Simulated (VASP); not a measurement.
Level of theory: LDA (Ceperley-Alder, Perdew-Zunger), VASP's LDA PAW potentials (set 64) (plane waves; VASP).

VASP input:

### POSCAR
```
Ge
1
    0.0000000000     8.5868922570     8.5868922570
    8.5868922570     0.0000000000     8.5868922570
    8.5868922570     8.5868922570     0.0000000000
Ge
54
Direct
  0.0000000000   0.0000000000   0.0000000000
  0.0000000000   0.0000000000   0.3333333333
  0.0000000000   0.0000000000   0.6666666667
  0.0000000000   0.3333333333   0.0000000000
  0.0000000000   0.3333333333   0.3333333333
  0.0000000000   0.3333333333   0.6666666667
  0.0000000000   0.6666666667   0.0000000000
  0.0000000000   0.6666666667   0.3333333333
  0.0000000000   0.6666666667   0.6666666667
  0.3333333333   0.0000000000   0.0000000000
  0.3333333333   0.0000000000   0.3333333333
  0.3333333333   0.0000000000   0.6666666667
  0.3333333333   0.3333333333   0.0000000000
  0.3333333333   0.3333333333   0.3333333333
  0.3333333333   0.3333333333   0.6666666667
  0.3333333333   0.6666666667   0.0000000000
  0.3333333333   0.6666666667   0.3333333333
  0.3333333333   0.6666666667   0.6666666667
  0.6666666667   0.0000000000   0.0000000000
  0.6666666667   0.0000000000   0.3333333333
  0.6666666667   0.0000000000   0.6666666667
  0.6666666667   0.3333333333   0.0000000000
  0.6666666667   0.3333333333   0.3333333333
  0.6666666667   0.3333333333   0.6666666667
  0.6666666667   0.6666666667   0.0000000000
  0.6666666667   0.6666666667   0.3333333333
  0.6666666667   0.6666666667   0.6666666667
  0.0833333333   0.0833333333   0.0833333333
  0.0833333333   0.0833333333   0.4166666667
  0.0833333333   0.0833333333   0.7500000000
  0.0833333333   0.4166666667   0.0833333333
  0.0833333333   0.4166666667   0.4166666667
  0.0833333333   0.4166666667   0.7500000000
  0.0833333333   0.7500000000   0.0833333333
  0.0833333333   0.7500000000   0.4166666667
  0.0833333333   0.7500000000   0.7500000000
  0.4166666667   0.0833333333   0.0833333333
  0.4166666667   0.0833333333   0.4166666667
  0.4166666667   0.0833333333   0.7500000000
  0.4166666667   0.4166666667   0.0833333333
  0.4166666667   0.4166666667   0.4166666667
  0.4166666667   0.4166666667   0.7500000000
  0.4166666667   0.7500000000   0.0833333333
  0.4166666667   0.7500000000   0.4166666667
  0.4166666667   0.7500000000   0.7500000000
  0.7500000000   0.0833333333   0.0833333333
  0.7500000000   0.0833333333   0.4166666667
  0.7500000000   0.0833333333   0.7500000000
  0.7500000000   0.4166666667   0.0833333333
  0.7500000000   0.4166666667   0.4166666667
  0.7500000000   0.4166666667   0.7500000000
  0.7500000000   0.7500000000   0.0833333333
  0.7500000000   0.7500000000   0.4166666667
  0.7500000000   0.7500000000   0.7500000000
```

### INCAR
```
# general
SYSTEM            =  Ge
PREC              =  Accurate
ENCUT             =  400   # plane-wave cut-off (eV)
LREAL             =  .FALSE.
LASPH             =  .TRUE.   # aspherical one-centre terms

# electronic loop
EDIFF             =  1E-7
NELM              =  100
ALGO              =  Normal
LMAXMIX           =  4

# smearing
ISMEAR            =  0   # Gaussian
SIGMA             =  0.05   # width (eV)

# ions
IBRION            =  6
NSW               =  1
ISIF              =  2   # forces and stress, cell fixed
POTIM             =  0.015   # step
NFREE             =  2

# output
LWAVE             =  .FALSE.
LCHARG            =  .FALSE.

# other
LPHON_DISPERSION  =  .TRUE.
```

### KPOINTS
```
Automatic mesh
0
gamma
2 2 2
```

**QPOINTS**
```
k-points along high-symmetry lines
13
Line-mode
Cartesian
  0.000000   0.000000   0.000000 ! GAMMA
  0.000000   0.174685   0.000000 ! X

  0.000000   0.174685   0.000000 ! X
  0.043671   0.174685   0.043671 ! U

  0.131014   0.131014   0.000000 ! K
  0.000000   0.000000   0.000000 ! GAMMA

  0.000000   0.000000   0.000000 ! GAMMA
  0.087342   0.087342   0.087342 ! L

  0.087342   0.087342   0.087342 ! L
  0.087342   0.174685   0.000000 ! W

  0.087342   0.174685   0.000000 ! W
  0.000000   0.174685   0.000000 ! X
```

POTCAR, in this order: Ge_d (LDA.64 set). Program: vasp_std.

What VASP printed:

File OSZICAR:
```
       N       E                     dE             d eps       ncg     rms          rms(c)
DAV:   1     0.117192886032E+05    0.11719E+05   -0.25370E+05  2774   0.398E+03
DAV:   2     0.234765264127E+04   -0.93716E+04   -0.91030E+04  2718   0.919E+02
DAV:   3     0.889799906074E+02   -0.22587E+04   -0.21321E+04  2790   0.264E+02
DAV:   4    -0.259154021381E+03   -0.34813E+03   -0.32856E+03  3055   0.104E+02
DAV:   5    -0.282368844964E+03   -0.23215E+02   -0.22732E+02  3036   0.266E+01    0.175E+01
DAV:   6    -0.280076352694E+03    0.22925E+01   -0.80294E+00  3052   0.453E+00    0.913E+00
DAV:   7    -0.278660198581E+03    0.14162E+01   -0.18650E+00  3700   0.187E+00    0.123E+00
DAV:   8    -0.278657934140E+03    0.22644E-02   -0.14711E-01  3156   0.553E-01    0.522E-01
DAV:   9    -0.278661535126E+03   -0.36010E-02   -0.46286E-03  2996   0.139E-01    0.735E-02
DAV:  10    -0.278661471272E+03    0.63854E-04   -0.20250E-04  3196   0.310E-02    0.302E-02
DAV:  11    -0.278661484184E+03   -0.12912E-04   -0.33558E-05  3612   0.841E-03    0.428E-03
DAV:  12    -0.278661485250E+03   -0.10667E-05   -0.25748E-06  2284   0.183E-03    0.406E-03
DAV:  13    -0.278661485273E+03   -0.22672E-07   -0.19697E-07  2164   0.831E-04
   1 F= -.27866149E+03 E0= -.27865238E+03  d E =-.182141E-01
 Found     1 degrees of freedom:
       N       E                     dE             d eps       ncg     rms          rms(c)
DAV:   1    -0.278658745884E+03    0.27394E-02   -0.10031E+00  4948   0.161E+00    0.726E-02
DAV:   2    -0.278660361829E+03   -0.16159E-02   -0.16670E-02  6292   0.314E-01    0.330E-02
DAV:   3    -0.278660390239E+03   -0.28410E-04   -0.52055E-04  5460   0.182E-01    0.183E-02
DAV:   4    -0.278660391213E+03   -0.97440E-06   -0.85679E-05  5508   0.118E-01    0.848E-03
DAV:   5    -0.278660395429E+03   -0.42160E-05   -0.55937E-05  5084   0.417E-02    0.285E-03
DAV:   6    -0.278660396988E+03   -0.15589E-05   -0.17482E-05  5188   0.197E-02    0.218E-03
DAV:   7    -0.278660397160E+03   -0.17183E-06   -0.31503E-06  4444   0.162E-02    0.115E-03
DAV:   8    -0.278660397190E+03   -0.29511E-07   -0.57044E-07  4452   0.642E-03
   2 F= -.27866040E+03 E0= -.27865129E+03  d E =-.182075E-01
       N       E                     dE             d eps       ncg     rms          rms(c)
DAV:   1    -0.278654741165E+03    0.56560E-02   -0.32810E+00  4959   0.291E+00    0.139E-01
DAV:   2    -0.278660239812E+03   -0.54986E-02   -0.57133E-02  6308   0.635E-01    0.656E-02
DAV:   3    -0.278660359475E+03   -0.11966E-03   -0.22626E-03  5484   0.388E-01    0.353E-02
DAV:   4    -0.278660372067E+03   -0.12591E-04   -0.39598E-04  5348   0.198E-01    0.156E-02
DAV:   5    -0.278660389356E+03   -0.17290E-04   -0.22496E-04  5020   0.947E-02    0.553E-03
DAV:   6    -0.278660395499E+03   -0.61429E-05   -0.71718E-05  5108   0.486E-02    0.366E-03
DAV:   7    -0.278660396656E+03   -0.11567E-05   -0.16007E-05  5508   0.305E-02    0.189E-03
DAV:   8    -0.278660397169E+03   -0.51269E-06   -0.58216E-06  5596   0.122E-02    0.101E-03
DAV:   9    -0.278660397356E+03   -0.18749E-06   -0.20271E-06  4052   0.743E-03    0.660E-04
DAV:  10    -0.278660397350E+03    0.58790E-08   -0.17443E-07  2932   0.614E-03
   3 F= -.27866040E+03 E0= -.27865129E+03  d E =-.182074E-01
```

File OUTCAR:
```
------------------------ aborting loop because EDIFF is reached ----------------------------------------
  FORCE on cell =-STRESS in cart. coord.  units (eV):
  Direction    XX          YY          ZZ          XY          YZ          ZX
  --------------------------------------------------------------------------------------
  Total      -27.5762294    -27.5715578    -27.5715578     -0.0000000     -0.1346006      0.0000000
  in kB      -34.8905189    -34.8846082    -34.8846082     -0.0000000     -0.1703020      0.0000000
  external PRESSURE =     -34.8865784 kB  Pullay stress =       0.0000000 kB
  volume of cell :     1266.30
      direct lattice vectors                 reciprocal lattice vectors
     0.000000000  8.586892257  8.586892257    -0.058228284  0.058228284  0.058228284
     8.586892257  0.000000000  8.586892257     0.058228284 -0.058228284  0.058228284
     8.586892257  8.586892257  0.000000000     0.058228284  0.058228284 -0.058228284
 POSITION                                       TOTAL-FORCE (eV/Angst)
 -----------------------------------------------------------------------------------
     -0.01500      0.00000      0.00000         0.149022     -0.000000      0.000000
      2.86230      2.86230      0.00000        -0.003639     -0.002377     -0.000811
      5.72459      5.72459      0.00000        -0.003576     -0.002316      0.000766
      2.86230      0.00000      2.86230        -0.003639     -0.000811     -0.002377
      5.72459      2.86230      2.86230        -0.001578     -0.000936     -0.000936
      8.58689      5.72459      2.86230         0.005049      0.000837     -0.000837
      5.72459      0.00000      5.72459        -0.003576      0.000766     -0.002316
      8.58689      2.86230      5.72459         0.005049     -0.000837      0.000837
     11.44919      5.72459      5.72459        -0.001953     -0.000561     -0.000561
      0.00000      2.86230      2.86230         0.004936      0.000722      0.000722
      2.86230      5.72459      2.86230        -0.001992     -0.000524      0.000524
      5.72459      8.58689      2.86230        -0.003576     -0.000766      0.002316
      2.86230      2.86230      5.72459        -0.001992      0.000524     -0.000524
      5.72459      5.72459      5.72459        -0.001578      0.000936      0.000936
      8.58689      8.58689      5.72459        -0.001229      0.000002      0.000834
      5.72459      2.86230      8.58689        -0.003576      0.002316     -0.000766
      8.58689      5.72459      8.58689        -0.001229      0.000834      0.000002
     11.44919      8.58689      8.58689        -0.002132     -0.000000      0.000000
      0.00000      5.72459      5.72459         0.004936     -0.000722     -0.000722
      2.86230      8.58689      5.72459        -0.003639      0.000811      0.002377
      5.72459     11.44919      5.72459        -0.001608     -0.000895      0.000895
      2.86230      5.72459      8.58689        -0.003639      0.002377      0.000811
      5.72459      8.58689      8.58689        -0.000465     -0.000000      0.000000
      8.58689     11.44919      8.58689        -0.001229     -0.000834     -0.000002
      5.72459      5.72459     11.44919        -0.001608      0.000895     -0.000895
      8.58689      8.58689     11.44919        -0.001229     -0.000002     -0.000834
     11.44919     11.44919     11.44919        -0.001953      0.000561      0.000561
      1.43115      1.43115      1.43115        -0.035726     -0.023900     -0.023900
      4.29345      4.29345      1.43115         0.001625      0.000395      0.000835
      7.15574      7.15574      1.43115        -0.036591     -0.025156      0.025156
      4.29345      1.43115      4.29345         0.001625      0.000835      0.000395
      7.15574      4.29345      4.29345        -0.003953     -0.000000     -0.000000
     10.01804      7.15574      4.29345         0.001829      0.001059      0.000470
      7.15574      1.43115      7.15574        -0.036591      0.025156     -0.025156
     10.01804      4.29345      7.15574         0.001829      0.000470      0.001059
     12.88034      7.15574      7.15574         0.001457      0.000439      0.000439
      1.43115      4.29345      4.29345        -0.002208     -0.000000      0.000000
      4.29345      7.15574      4.29345         0.001625     -0.000835     -0.000395
      7.15574     10.01804      4.29345         0.001726      0.001151     -0.000514
      4.29345      4.29345      7.15574         0.001625     -0.000395     -0.000835
      7.15574      7.15574      7.15574         0.000938     -0.000158     -0.000158
     10.01804     10.01804      7.15574         0.001358      0.000259     -0.000259
      7.15574      4.29345     10.01804         0.001726     -0.000514      0.001151
     10.01804      7.15574     10.01804         0.001358     -0.000259      0.000259
     12.88034     10.01804     10.01804         0.001457     -0.000439     -0.000439
      1.43115      7.15574      7.15574        -0.035726      0.023900      0.023900
      4.29345     10.01804      7.15574         0.001411      0.000542     -0.000542
      7.15574     12.88034      7.15574         0.001726      0.000514     -0.001151
      4.29345      7.15574     10.01804         0.001411     -0.000542      0.000542
      7.15574     10.01804     10.01804         0.000938      0.000158      0.000158
     10.01804     12.88034     10.01804         0.001829     -0.000470     -0.001059
      7.15574      7.15574     12.88034         0.001726     -0.001151      0.000514
     10.01804     10.01804     12.88034         0.001829     -0.001059     -0.000470
     12.88034     12.88034     12.88034         0.001390     -0.000000      0.000000
 -----------------------------------------------------------------------------------
    total drift:                                0.000537     -0.000001     -0.000001
  FREE ENERGIE OF THE ION-ELECTRON SYSTEM (eV)
  ---------------------------------------------------
  free  energy   TOTEN  =      -278.6603973502 eV

  energy  without entropy=     -278.6421899209  energy(sigma->0) =     -278.65129364
```
(Selected blocks of OUTCAR.)

The cell is a 3×3×3 supercell, built from Ge (diamond) stretched to 1.06 times its equilibrium volume, hence the negative pressure. The OUTCAR blocks are for the last step, with one atom displaced by 0.015 Å.
